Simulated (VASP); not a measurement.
```
AlNi3
1.0
    3.56409     0.00000     0.00000
    0.00000     3.56409     0.00000
    0.00000     0.00000     3.56409
Al Ni
1 3
Direct
  0.00000   0.00000   0.00000
  0.00000   0.50000   0.51403
  0.50000   0.00000   0.50000
  0.50000   0.50000   0.00000
```
Starting moments (μB, in the order of the record's atoms Al Ni Ni Ni): 0.0 0.3 0.3 0.3.

Calculation: PBE GGA, VASP's PBE PAW potentials (set 64) (plane waves; VASP). Numerical set-up: 480 eV cut-off, 8×8×8 Γ-centred mesh, first-order Methfessel-Paxton smearing of 0.10 eV, potentials Al Ni.

Which forces act on the atoms, in eV/Å?

```csv
atom,Fx,Fy,Fz
Al1,0.000,0.000,0.199
Ni2,0.000,0.000,-0.423
Ni3,0.000,0.000,0.004
Ni4,0.000,0.000,0.221
```

Give the stress tensor in GPa (positive for a compressed cell).

```
0.57  0.00  0.00
0.00  0.57  0.00
0.00  0.00  0.55
```
The pressure is its mean diagonal, 0.57 GPa.

The compound is Ni3Al in the L1_2 structure. This cell was strained or had an atom moved on purpose.
